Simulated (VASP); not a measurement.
Crystal: TiSn.

```
CELL_PARAMETERS angstrom
0.00000 2.87865 2.87865
2.87865 0.00000 2.87865
2.87865 2.87865 0.00000
ATOMIC_POSITIONS crystal
Ti 0.00000 0.00000 0.00000
Sn 0.50000 0.50000 0.50000
```

The cell was built by a generator and needn't be a form met in nature.

```yaml
Program: VASP 6.6.1
Task: relaxation of cell and atoms
Functional: PBE
Potentials_or_basis: VASP PAW PBE potentials, release 64 (Ti_sv, Sn_d)
Cutoff: 520 eV
k_mesh: 6 × 6 × 6
Occupations: gaussian, width 0.15 eV
Spin: no spin polarisation
```

At the start: pressure -5.8 GPa; volume 23.85 Å³/atom.

Q: How do energy, volume and symmetry change on relaxing?

A: Over 3 steps the energy falls by 37.2 meV/atom and the volume is 21.96 Å³/atom (-8.0 %); space group Fm-3m (No. 225, to 0.05 Å).

The path:
```csv
step,energy change (eV),largest force (eV/Å),pressure (GPa),volume (Å³)
1,0.0000,0.0000,-5.80,47.71
2,-0.0504,0.0000,4.61,41.99
3,-0.0744,0.0000,0.15,43.91
```

Final structure:
```cif
data_structure
_symmetry_space_group_name_H-M 'P 1'
_symmetry_Int_Tables_number 1
_cell_length_a 3.9600
_cell_length_b 3.9600
_cell_length_c 3.9600
_cell_angle_alpha 60.000
_cell_angle_beta 60.000
_cell_angle_gamma 60.000
_cell_volume 43.91
loop_
_atom_site_label
_atom_site_type_symbol
_atom_site_fract_x
_atom_site_fract_y
_atom_site_fract_z
_atom_site_occupancy
Ti1 Ti 0.00000 0.00000 0.00000 1
Sn1 Sn 0.50000 0.50000 0.50000 1
```

Run time: the PBE cell relaxation behind this (2 atoms in its input) took 22 s on one MPI rank of Intel Xeon Platinum 8488C (Sapphire Rapids). Launch command: `mpirun -np 1 vasp_std > vasp.out`. The host was shared with other jobs, which can slow a run.
